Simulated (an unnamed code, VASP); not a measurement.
# TiTe2 in two plane-wave programs

Aim: how closely do two programs agree when they are given the same cell, functional and k mesh? The cell is taken from a series of runs on this material, whose earlier steps may have relaxed, scaled, displaced or heated it; both programs get it as it stands.

Program: the unnamed code. Level of theory: plane waves, with VASP 6.6.1 beside it; PBE. Results are calculated unless marked as measured.

## 1. The structure

The cell holds 3 atoms: 1 Ti and 2 Te. Cell: a = 3.679 Å, b = 3.679 Å, c = 30.424 Å, α = 90.0°, β = 90.0°, γ = 120.0°. Vacuum lies along c.

## 2. VASP: zone-centre phonons, PBE, pair 1

Second derivatives magnify differences that forces hide, and they need a tight electronic threshold.

Lines of VASP's logs that name or quote its potential files are left out.

File INCAR:

```
SYSTEM = TiTe2
PREC = Accurate
ENCUT = 500
EDIFF = 1E-08
NELM = 120
ISMEAR = 1
SIGMA = 0.2
LREAL = .FALSE.
ALGO = Normal
GGA = PE
NBANDS = 18
LASPH = .TRUE.
LORBIT = 11
LWAVE = .FALSE.
LCHARG = .FALSE.
ISIF = 2
IBRION = 8
GGA_COMPAT = .FALSE.
NELMDL = -8
KPAR = 2
```

File POSCAR:

```
TiTe2
1.0
    3.6789081462      0.0000000000      0.0000000000
   -1.8394540731      3.1860279128      0.0000000000
    0.0000000000      0.0000000000     30.4240000000
Ti Te
1 2
Direct
    0.0000000000      0.0000000000      0.3286878780
    0.3333333333      0.6666666667      0.3870403005
    0.6666666667      0.3333333333      0.2703354555
```

File KPOINTS:

```
Automatic mesh
0
Gamma
12 12 1
0 0 0
```

PAW data sets: Ti_sv and Te (PBE family, release 64).

The run is started by

```bash
$ mpirun -np 2 vasp_std
```

Numbers of over 12 decimals in the logs are rounded to 6 here.

The log of the run:

```text
[banner, memory and clock lines left out]
running    2 mpi-ranks, on    1 nodes
 distrk:  each k-point on    1 cores,    2 groups
 distr:  one band on    1 cores,    1 groups

 POSCAR found type information on POSCAR TiTe
 POSCAR found :  2 types and       3 ions
 LDA part: xc-table for (Slater+PW92), standard interpolation
 POSCAR, INCAR and KPOINTS ok, starting setup
 FFT: planning ... GRIDC
 FFT: planning ... GRID_SOFT
 FFT: planning ... GRID
 WAVECAR not read
 entering main loop
       N       E                     dE             d eps       ncg     rms          rms(c)
DAV:   1     0.148807113058E+03    0.14881E+03   -0.99933E+03   836   0.949E+02
DAV:   2     0.149847462863E+01   -0.14731E+03   -0.14463E+03   900   0.219E+02
DAV:   3    -0.171345178630E+02   -0.18633E+02   -0.18530E+02  1244   0.717E+01
DAV:   4    -0.182228990772E+02   -0.10884E+01   -0.10834E+01   938   0.169E+01
DAV:   5    -0.183310285411E+02   -0.10813E+00   -0.10808E+00  1108   0.423E+00
DAV:   6    -0.183320007137E+02   -0.97217E-03   -0.97208E-03   936   0.525E-01
DAV:   7    -0.183320367438E+02   -0.36030E-04   -0.36029E-04  1114   0.846E-02
DAV:   8    -0.183320370243E+02   -0.28052E-06   -0.28043E-06   968   0.863E-03    0.122E+01
DAV:   9    -0.182989189017E+02    0.33118E-01   -0.35470E+01   818   0.389E+01    0.146E+01
DAV:  10    -0.166291970858E+02    0.16697E+01   -0.35929E+01   864   0.360E+01    0.615E+00
DAV:  11    -0.162360535994E+02    0.39314E+00   -0.14389E+00   776   0.859E+00    0.240E+00
DAV:  12    -0.161826405353E+02    0.53413E-01   -0.72943E-01   940   0.560E+00    0.134E+00
DAV:  13    -0.161733797759E+02    0.92608E-02   -0.17025E-01   858   0.325E+00    0.687E-01
DAV:  14    -0.161700026823E+02    0.33771E-02   -0.35698E-02   776   0.147E+00    0.266E-01
[...]
DAV:  25    -0.161696707734E+02   -0.69182E-05   -0.23283E-07   784   0.244E-03    0.505E-04
DAV:  26    -0.161696738914E+02   -0.31180E-05   -0.75369E-08   724   0.680E-04    0.852E-04
DAV:  27    -0.161696752700E+02   -0.13786E-05   -0.17052E-08   754   0.570E-04    0.607E-04
DAV:  28    -0.161696760221E+02   -0.75204E-06   -0.12356E-08   706   0.570E-04    0.224E-04
DAV:  29    -0.161696763127E+02   -0.29064E-06   -0.34219E-09   698   0.242E-04    0.932E-05
DAV:  30    -0.161696763675E+02   -0.54783E-07    0.11450E-10   538   0.135E-04    0.935E-05
DAV:  31    -0.161696763863E+02   -0.18767E-07    0.56985E-10   468   0.611E-05    0.509E-05
DAV:  32    -0.161696763913E+02   -0.50140E-08    0.66444E-10   428   0.391E-05
   1 F= -.16169676E+02 E0= -.16171147E+02  d E =0.441279E-02
 Linear response reoptimize wavefunctions to high precision
DAV:   1    -0.161696763934E+02   -0.20827E-08    0.67284E-10   532   0.287E-05
DAV:   2    -0.161696763933E+02    0.83674E-10    0.69129E-10   428   0.105E-05
 Linear response DOF=           4
 Linear response progress:
  Degree of freedom:   1/  4
       N       E                     dE             d eps       ncg     rms          rms(c)
RMM:   1    -0.748159767717E+00   -0.74816E+00    0.98690E+00  1565   0.134E+02
RMM:   2    -0.703713794477E+00    0.44446E-01   -0.44331E-01  2653   0.511E+00    0.200E-01
RMM:   3    -0.700726003261E+00    0.29878E-02   -0.23538E-02  3044   0.113E+00    0.102E-01
RMM:   4    -0.701101059068E+00   -0.37506E-03   -0.15813E-02  3599   0.494E-01    0.374E-02
RMM:   5    -0.702437109889E+00   -0.13361E-02   -0.10996E-03  3715   0.170E-01    0.190E-02
RMM:   6    -0.703029831881E+00   -0.59272E-03   -0.30031E-04  3528   0.794E-02    0.164E-02
RMM:   7    -0.703121968369E+00   -0.92136E-04   -0.60352E-05  3533   0.412E-02    0.279E-03
RMM:   8    -0.703044628761E+00    0.77340E-04   -0.21873E-05  3983   0.196E-02    0.136E-03
RMM:   9    -0.703079351423E+00   -0.34723E-04   -0.95996E-06  3970   0.978E-03    0.431E-04
RMM:  10    -0.703083358530E+00   -0.40071E-05   -0.56002E-06  4094   0.539E-03    0.292E-04
RMM:  11    -0.703098016606E+00   -0.14658E-04   -0.39884E-06  3844   0.360E-03    0.152E-04
RMM:  12    -0.703093731679E+00    0.42849E-05   -0.36469E-06  3970   0.238E-03    0.576E-05
RMM:  13    -0.703093698556E+00    0.33123E-07   -0.25568E-06  4126   0.171E-03    0.508E-05
RMM:  14    -0.703093690329E+00    0.82271E-08   -0.21726E-06  4212   0.130E-03    0.736E-05
RMM:  15    -0.703093463790E+00    0.22654E-06   -0.17794E-06  4020   0.106E-03    0.753E-05
RMM:  16    -0.703094165386E+00   -0.70160E-06   -0.14822E-06  3899   0.885E-04    0.679E-05
RMM:  17    -0.703094024855E+00    0.14053E-06   -0.12988E-06  4094   0.756E-04    0.718E-05
 first order change of Fermi-energy  -0.14163E-02
 force on displaced ion       1 direction 1 :  -4.430   0.000   0.000
 Linear response progress:
  Degree of freedom:   2/  4
       N       E                     dE             d eps       ncg     rms          rms(c)
RMM:   1    -0.769402098737E+00   -0.76940E+00    0.21959E+01   691   0.141E+02
RMM:   2    -0.728533776672E+00    0.40868E-01   -0.35807E-01  1126   0.427E+00    0.226E-01
RMM:   3    -0.725397249692E+00    0.31365E-02   -0.26014E-02  1298   0.998E-01    0.118E-01
RMM:   4    -0.725810175684E+00   -0.41293E-03   -0.17510E-02  1422   0.440E-01    0.517E-02
RMM:   5    -0.727034995924E+00   -0.12248E-02   -0.10527E-03  1533   0.148E-01    0.241E-02
RMM:   6    -0.727600231471E+00   -0.56524E-03   -0.35559E-04  1441   0.749E-02    0.586E-03
RMM:   7    -0.727597957459E+00    0.22740E-05   -0.83572E-05  1574   0.344E-02    0.395E-03
RMM:   8    -0.727593596988E+00    0.43605E-05   -0.41708E-05  1559   0.196E-02    0.170E-03
RMM:   9    -0.727620720516E+00   -0.27124E-04   -0.46700E-05  1693   0.117E-02    0.968E-04
RMM:  10    -0.727644015054E+00   -0.23295E-04   -0.28895E-05  1524   0.791E-03    0.328E-04
RMM:  11    -0.727645753493E+00   -0.17384E-05   -0.21157E-05  1599   0.597E-03    0.170E-04
RMM:  12    -0.727645732204E+00    0.21290E-07   -0.15371E-05  1611   0.478E-03    0.156E-04
RMM:  13    -0.727644128412E+00    0.16038E-05   -0.12522E-05  1565   0.404E-03    0.929E-05
RMM:  14    -0.727644700055E+00   -0.57164E-06   -0.98583E-06  1513   0.348E-03    0.383E-05
[...]
RMM:  22    -0.727645664610E+00   -0.11111E-06   -0.18811E-06  1534   0.141E-03    0.221E-04
RMM:  23    -0.727645664550E+00    0.59652E-10   -0.22967E-06  1512   0.129E-03    0.240E-04
RMM:  24    -0.727645651626E+00    0.12925E-07   -0.21019E-06  1502   0.119E-03    0.230E-04
RMM:  25    -0.727645572766E+00    0.78860E-07   -0.12010E-06  1723   0.111E-03    0.171E-04
RMM:  26    -0.727645497263E+00    0.75503E-07   -0.11598E-06  1640   0.101E-03    0.134E-04
RMM:  27    -0.727645459346E+00    0.37917E-07   -0.17587E-06  1544   0.920E-04    0.132E-04
RMM:  28    -0.727645450104E+00    0.92418E-08   -0.10417E-06  1571   0.847E-04    0.133E-04
RMM:  29    -0.727645466668E+00   -0.16564E-07   -0.12770E-06  1706   0.778E-04    0.151E-04
 first order change of Fermi-energy   0.18100E-03
 force on displaced ion       1 direction 3 :   0.000  -0.000 -11.114
 Linear response progress:
  Degree of freedom:   3/  4
       N       E                     dE             d eps       ncg     rms          rms(c)
RMM:   1    -0.413764660696E-01   -0.41376E-01    0.12154E-02  6386   0.106E+00
RMM:   2    -0.400378720533E-01    0.13386E-02   -0.38107E-03  5523   0.331E-01    0.736E-02
RMM:   3    -0.402139482399E-01   -0.17608E-03   -0.73575E-04  6163   0.124E-01    0.387E-02
RMM:   4    -0.402856564595E-01   -0.71708E-04   -0.14805E-04  6656   0.505E-02    0.304E-02
RMM:   5    -0.404105331298E-01   -0.12488E-03   -0.42346E-05  5970   0.336E-02    0.399E-03
RMM:   6    -0.404037609882E-01    0.67721E-05   -0.12279E-05  6553   0.138E-02    0.294E-03
RMM:   7    -0.404017339915E-01    0.20270E-05   -0.33247E-06  6371   0.726E-03    0.205E-03
RMM:   8    -0.404002526310E-01    0.14814E-05   -0.16058E-06  6276   0.394E-03    0.419E-04
RMM:   9    -0.404005572752E-01   -0.30464E-06   -0.15430E-06  7044   0.188E-03    0.204E-04
RMM:  10    -0.404005854988E-01   -0.28224E-07    0.56338E-07  7138   0.868E-04    0.110E-04
RMM:  11    -0.404006393645E-01   -0.53866E-07   -0.38462E-07  7015   0.463E-04    0.406E-05
RMM:  12    -0.404005966951E-01    0.42669E-07    0.36519E-07  7125   0.257E-04    0.134E-05
RMM:  13    -0.404006146242E-01   -0.17929E-07   -0.19409E-07  7207   0.143E-04    0.887E-06
RMM:  14    -0.404006179140E-01   -0.32899E-08    0.80573E-08  7046   0.849E-05    0.293E-06
 first order change of Fermi-energy   0.29039E-03
 force on displaced ion       2 direction 1 :  -3.073  -0.001   0.000
 Linear response progress:
  Degree of freedom:   4/  4
       N       E                     dE             d eps       ncg     rms          rms(c)
RMM:   1    -0.839273287615E-01   -0.83927E-01    0.37186E-02  1591   0.128E+00
RMM:   2    -0.823168865964E-01    0.16104E-02   -0.49413E-03  1459   0.365E-01    0.123E-01
RMM:   3    -0.825101724807E-01   -0.19329E-03   -0.10091E-03  1344   0.215E-01    0.115E-01
RMM:   4    -0.824445787066E-01    0.65594E-04   -0.45947E-04  1352   0.164E-01    0.574E-02
RMM:   5    -0.824610414385E-01   -0.16463E-04   -0.13029E-04  1442   0.691E-02    0.421E-02
RMM:   6    -0.825267572518E-01   -0.65716E-04   -0.50521E-05  1458   0.486E-02    0.977E-03
RMM:   7    -0.825230417109E-01    0.37155E-05   -0.17711E-05  1628   0.233E-02    0.541E-03
RMM:   8    -0.825235020320E-01   -0.46032E-06   -0.66673E-06  1718   0.111E-02    0.342E-03
RMM:   9    -0.825230236613E-01    0.47837E-06   -0.61966E-06  1594   0.568E-03    0.101E-03
RMM:  10    -0.825240431644E-01   -0.10195E-05   -0.14597E-06  1707   0.272E-03    0.550E-04
RMM:  11    -0.825244053653E-01   -0.36220E-06    0.27114E-07  1679   0.145E-03    0.309E-04
RMM:  12    -0.825247027758E-01   -0.29741E-06   -0.95680E-07  1679   0.788E-04    0.190E-04
RMM:  13    -0.825247093946E-01   -0.66189E-08   -0.75453E-07  1694   0.429E-04    0.525E-05
RMM:  14    -0.825249240663E-01   -0.21467E-06   -0.67312E-07  1594   0.266E-04    0.624E-05
RMM:  15    -0.825251574183E-01   -0.23335E-06   -0.22883E-07  1580   0.205E-04    0.692E-05
RMM:  16    -0.825252980162E-01   -0.14060E-06   -0.24484E-07  1597   0.140E-04    0.287E-05
RMM:  17    -0.825253189929E-01   -0.20977E-07   -0.35143E-08  1655   0.847E-05    0.124E-05
RMM:  18    -0.825253268064E-01   -0.78135E-08   -0.12773E-07  1637   0.633E-05    0.134E-05
RMM:  19    -0.825253282693E-01   -0.14629E-08    0.95927E-08  1678   0.420E-05    0.972E-06
 first order change of Fermi-energy   0.47098E+00
 force on displaced ion       2 direction 3 :   0.000  -0.000  -7.149
 Linear response finished
```

OUTCAR, selected parts (step 2):

```text
ion  position               nearest neighbor table
   1  0.000  0.000  0.329-   3 2.77   2 2.77   3 2.77   2 2.77   3 2.77   2 2.77
   2  0.333  0.667  0.387-   1 2.77   1 2.77   1 2.77
   3  0.667  0.333  0.270-   1 2.77   1 2.77   1 2.77

  LATTYP: Found a hexagonal cell.
 ALAT       =     3.6789081462
 C/A-ratio  =     8.2698449624

 Subroutine GETGRP returns: Found 12 space group operations
 (whereof  6 operations were pure point group operations)

The static configuration has the point symmetry C_3v.
 The point group associated with its full space group is D_3d.

 Found     19 irreducible k-points:

   k-points           NKPTS =     19   k-points in BZ     NKDIM =     19   number of bands    NBANDS=     18

   dimension x,y,z NGX =    28 NGY =   28 NGZ =  224
   dimension x,y,z NGXF=    56 NGYF=   56 NGZF=  448

   ENCUT  =  500.0 eV  36.75 Ry    6.06 a.u.   6.71  6.71 55.47*2*pi/ulx,y,z

   NELECT =      24.0000    total number of electrons

 k-points in reciprocal lattice and weights: Automatic mesh
   0.00000000  0.00000000  0.00000000       0.007
   0.08333333 -0.00000000  0.00000000       0.042
   0.16666667 -0.00000000  0.00000000       0.042
   0.25000000 -0.00000000  0.00000000       0.042
   0.33333333 -0.00000000  0.00000000       0.042
   0.41666667 -0.00000000  0.00000000       0.042
   0.50000000 -0.00000000  0.00000000       0.021
   0.08333333  0.08333333  0.00000000       0.042
   0.16666667  0.08333333  0.00000000       0.083
[...]
0.33333333  0.25000000  0.00000000       0.083
   0.33333333  0.33333333  0.00000000       0.014

 average (electrostatic) potential at core
       1 -83.6458       2 -96.2491       3 -96.2491

  Total        0.8816337      0.8816337      0.0208901      0.0000000      0.0000000      0.0000000
  in kB        3.9610829      3.9610829      0.0938571      0.0000000      0.0000000      0.0000000
  external PRESSURE =       2.6720077 kB  Pullay stress =       0.0000000 kB

  energy-cutoff  :      500.00
  volume of cell :      356.60
      direct lattice vectors                 reciprocal lattice vectors
     3.678908146  0.000000000  0.000000000     0.271819779  0.156935223  0.000000000
    -1.839454073  3.186027913  0.000000000     0.000000000  0.313870445  0.000000000
     0.000000000  0.000000000 30.424000000     0.000000000  0.000000000  0.032868788

 POSITION                                       TOTAL-FORCE (eV/Angst)
 -----------------------------------------------------------------------------------
      0.00000      0.00000     10.00000         0.000000      0.000000      0.000000
     -0.00000      2.12402     11.77531        -0.000000      0.000000      0.009240
      1.83945      1.06201      8.22469         0.000000     -0.000000     -0.009240
 -----------------------------------------------------------------------------------
    total drift:                               -0.000000     -0.000000      0.000006

 Eigenvectors and eigenvalues of the dynamical matrix
 ----------------------------------------------------

   1 f  =    8.207742 THz    51.570766 2PiTHz  273.780814 cm-1    33.944479 meV
             X         Y         Z           dx          dy          dz
      0.000000  0.000000 10.000000    -0.000000    0.000000    0.917650
     -0.000000  2.124019 11.775314    -0.000000    0.000000   -0.280997
      1.839454  1.062009  8.224686     0.000000   -0.000000   -0.280997

   2 f  =    5.177002 THz    32.528062 2PiTHz  172.686194 cm-1    21.410350 meV
             X         Y         Z           dx          dy          dz
      0.000000  0.000000 10.000000     0.000051    0.918583   -0.000000
     -0.000000  2.124019 11.775314    -0.000016   -0.279468    0.000000
      1.839454  1.062009  8.224686    -0.000016   -0.279468   -0.000000

   3 f  =    5.177002 THz    32.528062 2PiTHz  172.686194 cm-1    21.410350 meV
             X         Y         Z           dx          dy          dz
      0.000000  0.000000 10.000000    -0.918583    0.000051    0.000000
     -0.000000  2.124019 11.775314     0.279468   -0.000016   -0.000000
      1.839454  1.062009  8.224686     0.279468   -0.000016    0.000000

   4 f  =    4.092288 THz    25.712603 2PiTHz  136.504030 cm-1    16.924335 meV
             X         Y         Z           dx          dy          dz
      0.000000  0.000000 10.000000     0.000000    0.000000    0.000000
     -0.000000  2.124019 11.775314    -0.000000   -0.000000   -0.707107
      1.839454  1.062009  8.224686     0.000000    0.000000    0.707107

   5 f  =    2.754342 THz    17.306040 2PiTHz   91.874955 cm-1    11.391038 meV
             X         Y         Z           dx          dy          dz
      0.000000  0.000000 10.000000     0.000000    0.000000    0.000000
     -0.000000  2.124019 11.775314     0.000276   -0.707107   -0.000000
      1.839454  1.062009  8.224686    -0.000276    0.707107   -0.000000

   6 f  =    2.754342 THz    17.306040 2PiTHz   91.874955 cm-1    11.391038 meV
             X         Y         Z           dx          dy          dz
      0.000000  0.000000 10.000000     0.000000    0.000000   -0.000000
     -0.000000  2.124019 11.775314    -0.707107   -0.000276   -0.000000
      1.839454  1.062009  8.224686     0.707107    0.000276   -0.000000

   7 f/i=    0.000675 THz     0.004239 2PiTHz    0.022502 cm-1     0.002790 meV
             X         Y         Z           dx          dy          dz
      0.000000  0.000000 10.000000    -0.000000   -0.000000    0.397389
     -0.000000  2.124019 11.775314    -0.000000   -0.000000    0.648877
      1.839454  1.062009  8.224686    -0.000000   -0.000000    0.648877

   8 f/i=    0.012612 THz     0.079244 2PiTHz    0.420694 cm-1     0.052159 meV
             X         Y         Z           dx          dy          dz
      0.000000  0.000000 10.000000    -0.202879    0.339183   -0.000000
     -0.000000  2.124019 11.775314    -0.333421    0.557430   -0.000000
      1.839454  1.062009  8.224686    -0.333421    0.557430   -0.000000

   9 f/i=    0.012612 THz     0.079244 2PiTHz    0.420694 cm-1     0.052159 meV
             X         Y         Z           dx          dy          dz
      0.000000  0.000000 10.000000    -0.339183   -0.202879   -0.000000
     -0.000000  2.124019 11.775314    -0.557430   -0.333421   -0.000000
      1.839454  1.062009  8.224686    -0.557430   -0.333421   -0.000000

 ELASTIC MODULI CONTR FROM IONIC RELAXATION (kBar)
 Direction    XX          YY          ZZ          XY          YZ          ZX
 --------------------------------------------------------------------------------
 XX         -61.4536    -42.9725   -113.5912      0.0000     32.8257     -0.0000
 YY         -42.9725    -61.4536   -113.5912     -0.0000    -32.8257      0.0000
 ZZ        -113.5912   -113.5912   -247.1215     -0.0000      0.0000      0.0000
 XY           0.0000     -0.0000     -0.0000     -9.2406     -0.0000     27.9346
 YZ          32.8257    -32.8257      0.0000     -0.0000   -116.6079      0.0000
 ZX          -0.0000      0.0000      0.0000     27.9346      0.0000    -84.4475
 --------------------------------------------------------------------------------
```

(Part 1 of 2 ends here.)

[Lines on the potential files, build, host, timing and source positions are cut from VASP's logs without a mark.]

[Logs are printed without paths, hosts, clocks, repeated set-up lines and the standing remarks that a program may print on its own settings, such as how far it seeks lower states.]

[Hosts, paths, dates, database ids (printed as entryN), source tags and the programs' standing remarks are cut or masked in the printed files.]

[VASP runs that did not converge can be left out without a line of their own.]
